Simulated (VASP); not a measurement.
A 63-atom supercell of GaAs (zinc blende) holds Sn on the Ga site with a neighbouring As vacancy in charge state +0. It is relaxed twice, with the total moment held at 0 and at 2 μB. The numbers are results of PBE GGA, VASP's PBE PAW potentials (set 64) (plane waves; VASP), not measurements. Run with PREC = Normal, LREAL = Auto, ISYM = 0, EDIFF = 1E-5, 400 eV cut-off, 1×1×1 Γ-centred mesh, Gaussian smearing of 0.050 eV, potentials Ga As Sn.

The supercell is sampled at Γ alone, which is coarse: total energies, pressure and levels can be off, energies of defects by several tenths of an eV.

### Question
Which spin state lies lower, and by how much?

### Answer
The state with 0 μB lies lower, by 0.40 eV.

The cell is a supercell with a defect, built from GaAs (zinc blende).
